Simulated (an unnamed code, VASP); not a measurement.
BeB3 in VASP and in the unnamed code

```
Be B
1.0
     2.91946    0.00000    0.00000
     0.00000    2.91946    0.00000
     0.00000    0.00000    2.91946
Be B
1 3
Direct
  0.00000 0.00000 0.00000
  0.00000 0.50000 0.50000
  0.50000 0.50000 0.00000
  0.50000 0.00000 0.50000
```

Change from the starting cell: species swapped into the CeTl3 type (Pm-3m, No. 221).

Alike in both runs: functional PBE; k mesh 16 × 16 × 16; occupations gaussian, width 0.1 eV; no spin polarisation.

The unnamed code relaxed the structure, and its values are those at the end. VASP's run is a single point on that final structure, the one shown.

|  | VASP | unnamed code |
| --- | --- | --- |
| version | VASP 6.6.1 | unnamed code |
| potentials or method | VASP PAW PBE potentials, release 64 (Be, B) | scalar-relativistic, plane waves, PAW |
| plane-wave cutoff (eV) | 520 | 420 |
| valence electrons in the cell | 11 | 11 |

VASP gave:

```
gap on the k mesh at the Fermi level (eV) : none
pressure (GPa)                            : 0.2
```

Problem. Estimate the unnamed code's values.

Solution. gap on the k mesh at the Fermi level (eV): none; pressure (GPa): 0.0.

A gap of «none» marks a metal or a gap that the smearing closes.

How long it took:

|  | VASP | unnamed code |
| --- | --- | --- |
| wall time | not given | 4.6 s |
| run on | 1 core | 1 thread |
| processor | Intel Xeon 6975P-C (Granite Rapids) | Intel Xeon Platinum 8375C (Ice Lake) |
| launch command | `mpirun -np 1 vasp_std > vasp.out` | `dft run input.yaml --threads 1 --pin off --max-ram 2048MiB --backend cpu --events-out ev --progress --plain --runs-dir out` |

Each time is that of a single run on a shared host, so it is rough. The unnamed code's time covers its whole relaxation, of 2 steps. The unnamed code was a development build.
